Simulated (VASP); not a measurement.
# YbS (F-43m) in VASP: notebook

Runs on YbS. Level: PBEsol. Tasks: single point.

Everything below comes from runs of VASP 6.6.1. Logs are shortened: lines on timing, memory, paths and dates and some standing lists are left out, and cuts for length are marked.

## (1) The cell of the first run

Symmetry: F-43m, No. 216, cubic system. The conventional cell has a = 6.047 Å, b = 6.047 Å, c = 6.047 Å, α = 90.00°, β = 90.00°, γ = 90.00°. Yb (site symmetry -43m) has 4 S at 2.62 Å within 3.5 Å. Within 3.5 Å of S (site symmetry -43m) lie 4 Yb at 2.62 Å.

## (2) Single point, PBEsol (27.64 Å³/atom)

Input file INCAR:

```
SYSTEM = YbS
ALGO     = Normal         ! electronic algorithm
EDIFF    = 1E-7           ! SCF threshold, eV
ENCUT    = 520            ! plane-wave cutoff, eV
GGA      = PS             ! functional
ISIF     = 2              ! what is computed and relaxed
ISMEAR   = 0              ! smearing method
LASPH    = .TRUE.         ! aspherical terms in the spheres
LCHARG   = .FALSE.        ! write CHGCAR
LREAL    = .FALSE.        ! projectors in reciprocal space
LWAVE    = .FALSE.        ! write WAVECAR
NBANDS   = 22             ! bands
NELM     = 80             ! most SCF steps
PREC     = Accurate       ! precision mode
SIGMA    = 0.05           ! smearing width, eV
```

Input file KPOINTS:

```
k-points
0
G
  8 8 8
  0 0 0
```

Input file POSCAR:

```
YbS
1.0
    0.0000000000      3.0235512577      3.0235512577
    3.0235512577      0.0000000000      3.0235512577
    3.0235512577      3.0235512577      0.0000000000
Yb S
1 1
Direct
    0.0000000000      0.0000000000      0.0000000000
    0.2500000000      0.2500000000      0.2500000000
```

Potentials or basis: VASP PAW PBE potentials, release 64 (Yb, S).

Run with:

```bash
$ cat potpaw_PBE.64/Yb/POTCAR potpaw_PBE.64/S/POTCAR > POTCAR
$ mpirun -np 1 vasp_std > vasp.out
```

OUTCAR:

```text
SYSTEM = YbS
   EDIFF = 1E-7
   ENCUT = 520
   GGA = PS
   ISIF = 2
   ISMEAR = 0
   LASPH = .TRUE.
   LREAL = .FALSE.
   NELM = 80
   PREC = Accurate

 ion  position               nearest neighbor table
   1  0.000  0.000  0.000-   2 2.62   2 2.62   2 2.62   2 2.62
   2  0.250  0.250  0.250-   1 2.62   1 2.62   1 2.62   1 2.62

  LATTYP: Found a face centered cubic cell.
 ALAT       =     6.0471025154

  Lattice vectors:

 A1 = (   0.0000000000,   3.0235512577,   3.0235512577)
 A2 = (   3.0235512577,   0.0000000000,   3.0235512577)
 A3 = (   3.0235512577,   3.0235512577,   0.0000000000)

Analysis of symmetry for initial positions (statically):
=====================================================================
 Subroutine PRICEL returns:
 Original cell was already a primitive cell.

 Routine SETGRP: Setting up the symmetry group for a
 face centered cubic supercell.

 Subroutine GETGRP returns: Found 24 space group operations
 (whereof 24 operations were pure point group operations)
 out of a pool of 48 trial point group operations.

The static configuration has the point symmetry T_d .

Analysis of symmetry for dynamics (positions and initial velocities):
=====================================================================
 Subroutine PRICEL returns:
 Original cell was already a primitive cell.

 Routine SETGRP: Setting up the symmetry group for a
 face centered cubic supercell.

 Subroutine GETGRP returns: Found 24 space group operations
 (whereof 24 operations were pure point group operations)
 out of a pool of 48 trial point group operations.

The dynamic configuration has the point symmetry T_d .

 Subroutine INISYM returns: Found 24 space group operations
 (whereof 24 operations are pure point group operations),
 and found     1 'primitive' translations

----------------------------------------------------------------------------------------

                                     Primitive cell

  volume of cell :      55.2818

  direct lattice vectors                    reciprocal lattice vectors
     0.000000000  3.023551258  3.023551258    -0.165368455  0.165368455  0.165368455
     3.023551258  0.000000000  3.023551258     0.165368455 -0.165368455  0.165368455
     3.023551258  3.023551258  0.000000000     0.165368455  0.165368455 -0.165368455

  length of vectors
     4.275947195  4.275947195  4.275947195     0.286426566  0.286426566  0.286426566

  position of ions in fractional coordinates (direct lattice)
     0.000000000  0.000000000  0.000000000
     0.250000000  0.250000000  0.250000000

  ion indices of the primitive-cell ions
   primitive index   ion index
                 1           1
                 2           2

----------------------------------------------------------------------------------------

 KPOINTS: k-points

Automatic generation of k-mesh.
 Grid dimensions read from file:
 generate k-points for:    8    8    8

 Generating k-lattice:

  Cartesian coordinates                     Fractional coordinates (reciprocal lattice)
    -0.020671057  0.020671057  0.020671057     0.125000000  0.000000000  0.000000000
     0.020671057 -0.020671057  0.020671057     0.000000000  0.125000000  0.000000000
     0.020671057  0.020671057 -0.020671057     0.000000000  0.000000000  0.125000000

  Length of vectors
     0.035803321  0.035803321  0.035803321

  Shift w.r.t. Gamma in fractional coordinates (k-lattice)
     0.000000000  0.000000000  0.000000000

 Subroutine IBZKPT returns following result:
 ===========================================

 Found     29 irreducible k-points:

 Following reciprocal coordinates:
            Coordinates               Weight
  0.000000  0.000000  0.000000      1.000000
  0.125000  0.000000  0.000000      8.000000
  0.250000  0.000000  0.000000      8.000000
  0.375000  0.000000  0.000000      8.000000
  0.500000  0.000000  0.000000      4.000000
  0.125000  0.125000  0.000000      6.000000
[... 16 lines left out ...]
  0.500000  0.250000  0.125000     48.000000
 -0.375000  0.250000  0.125000     24.000000
 [... further k-points ...]
   k-points           NKPTS =     29   k-points in BZ     NKDIM =     29   number of bands    NBANDS=     22
   number of dos      NEDOS =    301   number of ions     NIONS =      2
   total plane-waves  NPLWV =  32768
   dimension x,y,z NGX =    32 NGY =   32 NGZ =   32
   dimension x,y,z NGXF=    64 NGYF=   64 NGZF=   64
   ions per type =               1   1
   NGX,Y,Z   is equivalent  to a cutoff of  12.44, 12.44, 12.44 a.u.
   NGXF,Y,Z  is equivalent  to a cutoff of  24.88, 24.88, 24.88 a.u.
 SYSTEM =  YbS
   PREC   = accura    normal or accurate (medium, high low for compatibility)
   ISTART =      0    job   : 0-new  1-cont  2-samecut
   ICHARG =      2    charge: 1-file 2-atom 10-const
   ISPIN  =      1    spin polarized calculation?
   LNONCOLLINEAR =      F non collinear calculations
   LSORBIT =      F    spin-orbit coupling
   LASPH  =      T    aspherical Exc in radial PAW
   ENCUT  =  520.0 eV  38.22 Ry    6.18 a.u.   7.95  7.95  7.95*2*pi/ulx,y,z
   NELM   =     80;   NELMIN=  2; NELMDL= -5     # of ELM steps
   EDIFF  = 0.1E-06   stopping-criterion for ELM
   LREAL  =      F    real-space projection
   EDIFFG = 0.1E-05   stopping-criterion for IOM
   NSW    =      0    number of steps for IOM
   IBRION =     -1    ionic relax: 0-MD 1-quasi-New 2-CG
   NFREE  =      0    steps in history (QN), initial steepest desc. (CG)
   ISIF   =      2    stress and relaxation
   ISYM   =      2    0-nonsym 1-usesym 2-fastsym
   POTIM  = 0.5000    time-step for ionic-motion
   TEBEG  =    0.0;   TEEND  =   0.0 temperature during run
   PSTRESS=    0.0 pullay stress
   NELECT =      30.0000    total number of electrons
   NUPDOWN=      -1.0000    fix difference up-down
   EMIN   =  10.00;   EMAX   =-10.00  energy-range for DOS
   EFERMI =   0.00;   METHOD = LEGACY
   ISMEAR =     0;   SIGMA  =   0.05  broadening in eV -4-tet -1-fermi 0-gaus
   EFERMI_NEDOS =   21; number of points for ismear=-14 and -15
   IALGO  =     38    algorithm
   IMIX   =      4    mixing-type and parameters
     AMIX     =   0.40;   BMIX     =  1.00
     AMIX_MAG =   1.60;   BMIX_MAG =  1.00
  volume/ion in A,a.u.               =      27.64       186.53
  Fermi-wavevector in a.u.,A,eV,Ry     =   1.335328  2.523404 24.260556  1.783101
  Thomas-Fermi vector in A             =   2.464041
   LORBIT       =      0    0 simple, 1 ext, 2 COOP (PROOUT), +10 PAW based schemes
   GGA     = PS    functional components
   LHFCALC =     F    Hartree Fock is set to
   AEXX    =    0.0000 exact exchange contribution
   IVDW    =     0    specifies the selected vdW correction
   LEPSILON=     F    determine dielectric tensor
   LRPA    =     F    only Hartree local field effects (RPA)
 non-spin polarized calculation
 Gauss-broadening in eV      SIGMA  =   0.05
  energy-cutoff  :      520.00
  volume of cell :       55.28
 maximum number of plane-waves:      1524
   NGX = 15   NGY = 15   NGZ = 15

 number of electron      29.9999998 magnetization

 Free energy of the ion-electron system (eV)
  ---------------------------------------------------
  ext. energy  EPLUGINS =         0.00000000
  ---------------------------------------------------
  free energy    TOTEN  =       -11.85679047 eV

  energy without entropy =      -11.85678538  energy(sigma->0) =      -11.85678792

 E-fermi :   3.1410     XC(G=0):  -9.3476

 val. band max:        3.0014158444   @ k =  -0.2500   0.2500   0.0000
 cond. band min:       3.2452704780   @ k =   0.5000   0.5000   0.0000
 fundamental gap:      0.2438546335
 Fermi energy:         3.1409844180

 k-point     1 :       0.0000    0.0000    0.0000
  band No.  band energies     occupation
      1     -48.4551      2.00000
      2     -20.8670      2.00000
      3     -20.8670      2.00000
      4     -20.8670      2.00000
      5     -10.7116      2.00000
      6      -0.9160      2.00000
[... 14 lines left out ...]
     21       8.9429      0.00000
     22      11.1830      0.00000

 k-point     2 :       0.1250    0.0000    0.0000
  band No.  band energies     occupation
      1     -48.4547      2.00000
      2     -20.8895      2.00000
      3     -20.8698      2.00000
      4     -20.8697      2.00000
      5     -10.6279      2.00000
      6      -1.1651      2.00000
[... 14 lines left out ...]
     21       9.3605      0.00000
     22      10.0508      0.00000

 k-point     3 :       0.2500    0.0000    0.0000
  band No.  band energies     occupation
      1     -48.4538      2.00000
      2     -20.9427      2.00000
      3     -20.8763      2.00000
      4     -20.8763      2.00000
      5     -10.4261      2.00000
      6      -1.5649      2.00000
[... 14 lines left out ...]
     21       9.3507      0.00000
     22       9.3507      0.00000

 k-point     4 :       0.3750    0.0000    0.0000
  band No.  band energies     occupation
      1     -48.4528      2.00000
      2     -20.9947      2.00000
      3     -20.8828      2.00000
      4     -20.8828      2.00000
      5     -10.2251      2.00000
      6      -1.7936      2.00000
[... 14 lines left out ...]
     21       8.3902      0.00000
     22       9.5864      0.00000

 k-point     5 :       0.5000    0.0000    0.0000
  band No.  band energies     occupation
      1     -48.4525      2.00000
      2     -21.0159      2.00000
      3     -20.8855      2.00000
      4     -20.8855      2.00000
      5     -10.1423      2.00000
      6      -1.8504      2.00000
[... 417 lines left out ...]
 k-point    22 :       0.3750    0.2500    0.1250
  band No.  band energies     occupation
      1     -48.4531      2.00000
      2     -20.9610      2.00000
      3     -20.8988      2.00000
      4     -20.8844      2.00000
      5     -10.2745      2.00000
      6      -1.7369      2.00000
[... 14 lines left out ...]
     21       9.3391      0.00000
     22       9.9464      0.00000

 k-point    23 :       0.5000    0.2500    0.1250
  band No.  band energies     occupation
      1     -48.4523      2.00000
      2     -20.9912      2.00000
      3     -20.9134      2.00000
      4     -20.8917      2.00000
      5     -10.1126      2.00000
      6      -1.7287      2.00000
[... 14 lines left out ...]
     21       9.1172      0.00000
     22      10.1928      0.00000

 k-point    24 :      -0.3750    0.2500    0.1250
  band No.  band energies     occupation
      1     -48.4520      2.00000
      2     -21.0037      2.00000
      3     -20.9185      2.00000
      4     -20.8954      2.00000
      5     -10.0459      2.00000
      6      -1.6520      2.00000
[... 14 lines left out ...]
     21       8.8945      0.00000
     22      10.9249      0.00000

 [... further k-points ...]
[... 5 lines left out ...]
  --------------------------------------------------------------------------------------
  -------------------------------------------------------------------------------------
  Total        0.6029612      0.6029612      0.6029612      0.0000000      0.0000000     -0.0000000
  in kB       17.4750317     17.4750317     17.4750317      0.0000000      0.0000000     -0.0000000
  external PRESSURE =      17.4750317 kB  Pullay stress =       0.0000000 kB

 VOLUME and BASIS-vectors are now :
 -----------------------------------------------------------------------------
  energy-cutoff  :      520.00
  volume of cell :       55.28
      direct lattice vectors                 reciprocal lattice vectors
     0.000000000  3.023551258  3.023551258    -0.165368455  0.165368455  0.165368455
     3.023551258  0.000000000  3.023551258     0.165368455 -0.165368455  0.165368455
     3.023551258  3.023551258  0.000000000     0.165368455  0.165368455 -0.165368455

 POSITION                                       TOTAL-FORCE (eV/Angst)
 -----------------------------------------------------------------------------------
      0.00000      0.00000      0.00000        -0.000000     -0.000000     -0.000000
      1.51178      1.51178      1.51178         0.000000      0.000000      0.000000
 -----------------------------------------------------------------------------------
    total drift:                               -0.000000     -0.000000     -0.000000

  FREE ENERGIE OF THE ION-ELECTRON SYSTEM (eV)
  ---------------------------------------------------
  free  energy   TOTEN  =       -11.8567904653 eV

  energy  without entropy=      -11.8567853768  energy(sigma->0) =      -11.85678792
```

Run time: 59 s. Hardware: 1 thread of Intel Xeon Platinum 8259CL at 2.50GHz (Skylake/Cascade Lake), shared host; peak memory 0.2 GiB.

Results:

* Free energy: -11.8568 eV
* Pressure: 1.7 GPa
* Band gap on the k mesh: 0.24 eV (least direct gap 0.26 eV)

Levels at points of the mesh, in eV from the valence-band top:
| k point | band 13 | band 14 | band 15 | band 16 | band 17 | band 18 |
| --- | --- | --- | --- | --- | --- | --- |
| (0.00, 0.00, 0.00) | -0.05 | -0.05 | -0.05 | 0.59 | 3.01 | 3.01 |
| (0.50, 0.00, 0.00) | -0.07 | -0.03 | -0.03 | 2.34 | 3.22 | 3.22 |
| (0.50, 0.50, 0.00) | -0.07 | -0.01 | -0.01 | 0.24 | 2.13 | 4.54 |

Caveat: the cell differs from its parent crystal (volume scaled by 0.960); the PAW data sets were made with another functional, which shifts forces and pressure a little; spin-orbit coupling is left out, which moves the levels of the heavy elements; without U or exact exchange the f levels are misplaced, which can shift volumes. Spin polarisation is off, so any magnetic state and its effect on volume and gap are missing.

## (3) Single point, PBEsol (28.22 Å³/atom)

Input file INCAR:

```
SYSTEM = YbS
ALGO     = Normal         ! electronic algorithm
EDIFF    = 1E-7           ! SCF threshold, eV
ENCUT    = 520            ! plane-wave cutoff, eV
GGA      = PS             ! functional
ISIF     = 2              ! what is computed and relaxed
ISMEAR   = 0              ! smearing method
LASPH    = .True.         ! aspherical terms in the spheres
LCHARG   = .False.        ! write CHGCAR
LREAL    = .False.        ! projectors in reciprocal space
LWAVE    = .False.        ! write WAVECAR
NBANDS   = 22             ! bands
NELM     = 60             ! most SCF steps
PREC     = Accurate       ! precision mode
SIGMA    = 0.05           ! smearing width, eV
```

Input file KPOINTS:

```
k-points
0
Gamma
  8 8 8
  0 0 0
```

Input file POSCAR:

```
YbS
1.0
    0.0000000000      3.0444039942      3.0444039942
    3.0444039942      0.0000000000      3.0444039942
    3.0444039942      3.0444039942      0.0000000000
Yb S
1 1
Direct
    0.0000000000      0.0000000000      0.0000000000
    0.2500000000      0.2500000000      0.2500000000
```

Potentials or basis: VASP PAW PBE potentials, release 64 (Yb, S).

Run with:

```bash
$ cat potpaw_PBE.64/Yb/POTCAR potpaw_PBE.64/S/POTCAR > POTCAR
$ mpirun -np 1 vasp_std > vasp.out
```

Run time: 54 s. Hardware: 1 thread of Intel Xeon Platinum 8259CL at 2.50GHz (Skylake/Cascade Lake), shared host; peak memory 0.2 GiB.

It converged, with:

```
Free energy            : -11.8662 eV
Pressure               : 0.9 GPa
Band gap on the k mesh : 0.26 eV (least direct gap 0.27 eV)
```

Levels at points of the mesh, in eV from the valence-band top:
| k point | band 13 | band 14 | band 15 | band 16 | band 17 | band 18 |
| --- | --- | --- | --- | --- | --- | --- |
| (0.00, 0.00, 0.00) | -0.04 | -0.04 | -0.04 | 0.54 | 2.99 | 2.99 |
| (0.50, 0.00, 0.00) | -0.07 | -0.03 | -0.03 | 2.31 | 3.19 | 3.19 |
| (0.50, 0.50, 0.00) | -0.06 | -0.01 | -0.01 | 0.26 | 2.10 | 4.49 |

Caveat: the cell differs from its parent crystal (volume scaled by 0.980); the PAW data sets were made with another functional, which shifts forces and pressure a little; spin-orbit coupling is left out, which moves the levels of the heavy elements; without U or exact exchange the f levels are misplaced, which can shift volumes. A k mesh can miss the band edges.
